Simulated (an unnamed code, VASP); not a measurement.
# P (blue phosphorene bilayer, AA): VASP beside the unnamed code, part 2 of 2

Aim: how closely do two programs agree when they are given the same cell, functional and k mesh? Of the first pair: The structure shown is the start of the unnamed-code relaxation below; VASP solves that cell, so the two are compared at the walk's first step.

VASP 6.6.1 and the unnamed code.

So far: Set-up; the unnamed code: relaxation, PBE with D3(BJ); VASP: single point, PBE with D3(BJ), start cell, pair 1.

## Step 3: VASP: single point, PBE with D3(BJ), start cell, pair 1 (continued)

Level of this step: PBE with D3(BJ); plane waves and PAW (P) (VASP).

Numbers of over 12 decimals in the logs are rounded to 6 here.

OUTCAR, selected parts (step 3):

```text
ion  position               nearest neighbor table
   1  0.667  0.333  0.256-   2 2.26   2 2.26   2 2.26
   2  0.333  0.667  0.291-   1 2.26   1 2.26   1 2.26
   3  0.667  0.333  0.382-   4 2.26   4 2.26   4 2.26
   4  0.333  0.667  0.418-   3 2.26   3 2.26   3 2.26

  LATTYP: Found a hexagonal cell.
 ALAT       =     3.2800000000
 C/A-ratio  =    10.7195121951

 Subroutine GETGRP returns: Found 12 space group operations
 (whereof  6 operations were pure point group operations)

The static configuration has the point symmetry C_3v.
 The point group associated with its full space group is D_3d.

 Found     19 irreducible k-points:

   k-points           NKPTS =     19   k-points in BZ     NKDIM =     19   number of bands    NBANDS=     16

   dimension x,y,z NGX =    24 NGY =   24 NGZ =  240
   dimension x,y,z NGXF=    48 NGYF=   48 NGZF=  480

   ENCUT  =  400.0 eV  29.40 Ry    5.42 a.u.   5.35  5.35 57.34*2*pi/ulx,y,z

   NELECT =      20.0000    total number of electrons

 k-points in reciprocal lattice and weights: Automatic mesh
   0.00000000  0.00000000  0.00000000       0.007
   0.08333333  0.00000000  0.00000000       0.042
   0.16666667  0.00000000  0.00000000       0.042
   0.25000000  0.00000000  0.00000000       0.042
   0.33333333  0.00000000  0.00000000       0.042
   0.41666667  0.00000000  0.00000000       0.042
   0.50000000  0.00000000  0.00000000       0.021
   0.08333333  0.08333333  0.00000000       0.042
   0.16666667  0.08333333  0.00000000       0.083
[...]
0.33333333  0.25000000  0.00000000       0.083
   0.33333333  0.33333333  0.00000000       0.014

 dipolmoment           0.000000      0.000000      0.000001 electrons x Angstroem

 average (electrostatic) potential at core
       1 -91.5930       2 -91.6052       3 -91.6052       4 -91.5930

 E-fermi :  -2.3226

 k-point     1 :       0.0000    0.0000    0.0000
  band No.  band energies     occupation
    ...
      6      -3.6719      2.00000
      7      -3.6719      2.00000
      8      -3.6253      2.00000
      9      -3.6253      2.00000
     10      -2.9580      1.99999
     11       0.2773      0.00000
     12       0.3392      0.00000
     13       0.3653      0.00000
     14       0.3653      0.00000
     15       0.3850      0.00000
    ...

 k-point     2 :       0.0833    0.0000    0.0000
  band No.  band energies     occupation
    ...
      6      -4.5496      2.00000
      7      -4.4287      2.00000
      8      -3.9217      2.00000
      9      -3.8717      2.00000
     10      -2.9102      1.99998
     11       0.0452      0.00000
     12       0.0905      0.00000
     13       0.6791      0.00000
     14       0.7012      0.00000
     15       1.1284      0.00000
    ...

 k-point     3 :       0.1667    0.0000    0.0000
  band No.  band energies     occupation
    ...
      6      -6.0970      2.00000
      7      -4.4603      2.00000
      8      -4.4048      2.00000
      9      -4.3188      2.00000
     10      -2.8735      1.99997
     11      -0.6500      0.00000
     12      -0.5254      0.00000
     13       1.2671      0.00000
     14       1.3773      0.00000
     15       2.0305      0.00000
    ...

 Edisp (eV)   -1.06637

  Total      -0.97825    -0.97825    -0.33728     0.00000     0.00000     0.00000
  in kB      -4.78444    -4.78444    -1.64957     0.00000     0.00000     0.00000
  external pressure =       -3.74 kB  Pullay stress =        0.00 kB

  energy-cutoff  :      400.00
  volume of cell :      327.59
      direct lattice vectors                 reciprocal lattice vectors
     3.280000000  0.000000000  0.000000000     0.304878049  0.176021444  0.000000000
    -1.640000000  2.840563000  0.000000000     0.000000000  0.352042887  0.000000000
     0.000000000  0.000000000 35.160000000     0.000000000  0.000000000  0.028441411

 POSITION                                       TOTAL-FORCE (eV/Angst)
 -----------------------------------------------------------------------------------
      1.64000      0.94685      9.00000        -0.000000      0.000000      0.100026
      0.00000      1.89371     10.24000         0.000000      0.000000     -0.074416
      1.64000      0.94685     13.44000        -0.000000      0.000000      0.074416
      0.00000      1.89371     14.68000         0.000000      0.000000     -0.100026
 -----------------------------------------------------------------------------------
    total drift:                               -0.000000     -0.000014      0.000048

  FREE ENERGIE OF THE ION-ELECTRON SYSTEM (eV)
  ---------------------------------------------------
  free  energy   TOTEN  =       -22.4867597000 eV

  energy  without entropy=      -22.4867541399  energy(sigma->0) =      -22.48675692

 vacuum level on the upper side and lower side of the slab         2.649         2.649

 total charge
# of ion       s       p       d       tot
------------------------------------------
    1        1.097   1.354   0.000   2.451
    2        1.097   1.353   0.000   2.450
    3        1.097   1.353   0.000   2.450
    4        1.097   1.354   0.000   2.451
--------------------------------------------------
tot          4.388   5.414   0.000   9.802

[... 3 further parts left out ...]
```

## Step 4: Side by side

Known differences besides the potentials themselves: the unnamed code cuts the interaction across the vacuum, VASP repeats the sheet with a dipole correction (LDIPOL); the cutoff is 420 eV in the unnamed code and 400 eV in VASP. Total energies have different zeros and are not compared.

Forces (eV/Å; atoms numbered as in POSCAR):

```
atom       unnamed x, y, z          VASP x, y, z
  P1   0.000, 0.000, 0.015   0.000, 0.000, 0.100
  P2   0.000, 0.000, 0.012  0.000, 0.000, -0.074
  P3  0.000, 0.000, -0.012   0.000, 0.000, 0.074
  P4  0.000, 0.000, -0.015  0.000, 0.000, -0.100
```

The forces differ by 49 meV/Å r.m.s., where the r.m.s. force is 0.008 eV/Å in the unnamed code and 0.051 eV/Å in VASP: the atoms lie near their places of rest in the unnamed code, so a percentage would say little (all taken over all components). Where the cell holds vacuum, a pressure given here is an average over it and none of the material.

## Step 5: unnamed code: relaxation, PBE with D3(BJ)

This run makes the geometry at which the two programs are then compared.

The structure compared here is the end of the unnamed-code relaxation.

This is the run of step 2 again, met here at its other cell.

## Step 6: VASP: single point, PBE with D3(BJ), relaxed cell, pair 2

The same cell, functional, mesh and smearing now go to VASP, with its own data sets.

Input file INCAR:

```
SYSTEM = P
PREC = Accurate
ENCUT = 400
EDIFF = 1E-06
NELM = 120
ISMEAR = -1
SIGMA = 0.05
LREAL = .FALSE.
ALGO = Normal
GGA = PE
IVDW = 12
NBANDS = 16
LORBIT = 11
LWAVE = .FALSE.
LCHARG = .FALSE.
ISIF = 2
LDIPOL = .TRUE.
IDIPOL = 3
DIPOL = 0.5 0.5 0.337
LVHAR = .TRUE.
LASPH = .TRUE.
GGA_COMPAT = .FALSE.
EFERMI = MIDGAP
NELMDL = -8
```

Input file POSCAR:

```
P
1.0
    3.2536785716      0.0000000000      0.0000000000
   -1.6268392858      2.8177682988      0.0000000000
    0.0000000000      0.0000000000     35.1599999962
P
4
Direct
    0.6666666667      0.3333333333      0.2569227545
    0.3333333333      0.6666666667      0.2923348202
    0.6666666667      0.3333333333      0.3811577850
    0.3333333333      0.6666666667      0.4165698508
```

Input file KPOINTS:

```
Automatic mesh
0
Gamma
12 12 1
0 0 0
```

The projector-augmented-wave data sets are P (PBE family, release 64).

On the command line:

```bash
$ mpirun -np 1 vasp_std
```

Output:

```text
[... set-up lines as in an earlier step ...]
 entering main loop
       N       E                     dE             d eps       ncg     rms          rms(c)
DAV:   1     0.127769400135E+03    0.12777E+03   -0.56331E+03   608   0.713E+02
DAV:   2    -0.763477224429E+01   -0.13540E+03   -0.12637E+03   920   0.149E+02
DAV:   3    -0.213161030877E+02   -0.13681E+02   -0.13629E+02   816   0.581E+01
DAV:   4    -0.215856957657E+02   -0.26959E+00   -0.26890E+00   904   0.104E+01
[...]
DAV:  22    -0.214005706137E+02   -0.30564E-05   -0.32769E-08   544   0.770E-04    0.293E-04
DAV:  23    -0.214005728886E+02   -0.22748E-05   -0.57351E-08   576   0.570E-04    0.915E-05
DAV:  24    -0.214005734126E+02   -0.52401E-06   -0.72744E-09   520   0.265E-04
   1 F= -.22495860E+02 E0= -.22495856E+02  d E =-.867970E-05
```

Parts of OUTCAR (step 6):

```text
 Edisp (eV)   -1.09529

  Total      -0.15411    -0.15411    -0.21813     0.00000     0.00000     0.00000
  in kB      -0.76596    -0.76596    -1.08418     0.00000     0.00000     0.00000
  external pressure =       -0.87 kB  Pullay stress =        0.00 kB

 POSITION                                       TOTAL-FORCE (eV/Angst)
 -----------------------------------------------------------------------------------
      1.62684      0.93926      9.03340         0.000000     -0.000000      0.085467
     -0.00000      1.87851     10.27849         0.000000     -0.000000     -0.085886
      1.62684      0.93926     13.40151        -0.000000      0.000000      0.085886
     -0.00000      1.87851     14.64660        -0.000000      0.000000     -0.085467
 -----------------------------------------------------------------------------------
    total drift:                                0.000000      0.000000     -0.000011

  FREE ENERGIE OF THE ION-ELECTRON SYSTEM (eV)
  ---------------------------------------------------
  free  energy   TOTEN  =       -22.4958599506 eV

  energy  without entropy=      -22.4958512709  energy(sigma->0) =      -22.49585561

[... 1 part as in an earlier step ...]

[... 2 further parts left out ...]
[key lines of the parts left out:]
E-fermi :  -2.2883
```

## Step 7: Side by side

The two programs side by side:

```
              quantity  unnamed  VASP  difference
gap on the k mesh (eV)   0.930  0.949      -0.019
```

Forces (eV/Å; atoms numbered as in POSCAR):

```
atom       unnamed x, y, z          VASP x, y, z
  P1  0.000, 0.000, -0.002   0.000, 0.000, 0.085
  P2   0.000, 0.000, 0.004  0.000, 0.000, -0.086
  P3  0.000, 0.000, -0.004   0.000, 0.000, 0.086
  P4   0.000, 0.000, 0.002  0.000, 0.000, -0.085
```

The forces differ by 51 meV/Å r.m.s., where the r.m.s. force is 0.002 eV/Å in the unnamed code and 0.049 eV/Å in VASP: the atoms lie near their places of rest in the unnamed code, so a percentage would say little (all taken over all components). A gap on the mesh is an upper bound, since the band edges may lie between its points. Where the cell holds vacuum, a pressure given here is an average over it and none of the material.

## Step 8: Summary of results

```yaml
r_m_s_force_difference_single_point_pbe_with_d3_bj_start_cell_pair_1: 49 meV/Å
r_m_s_force_difference_single_point_pbe_with_d3_bj_relaxed_cell_pair_2: 51 meV/Å
```

In words: The r.m.s. force difference is 51 meV/Å (single point, PBE with D3(BJ), relaxed cell, pair 2), beyond the 12 meV/Å picked in this series as the mark of a large difference. What causes the difference of the single point, PBE with D3(BJ), start cell, pair 1 pair stays open here. What causes the difference of the single point, PBE with D3(BJ), relaxed cell, pair 2 pair stays open here. How closely two codes agree says nothing of how well the functional describes the real material.

[Lines on the potential files, build, host, timing and source positions are cut from VASP's logs without a mark.]

[Logs are printed without paths, hosts, clocks, repeated set-up lines and the standing remarks that a program may print on its own settings, such as how far it seeks lower states.]

[Hosts, paths, dates, database ids (printed as entryN), source tags and the programs' standing remarks are cut or masked in the printed files.]

[VASP runs that did not converge can be left out without a line of their own.]
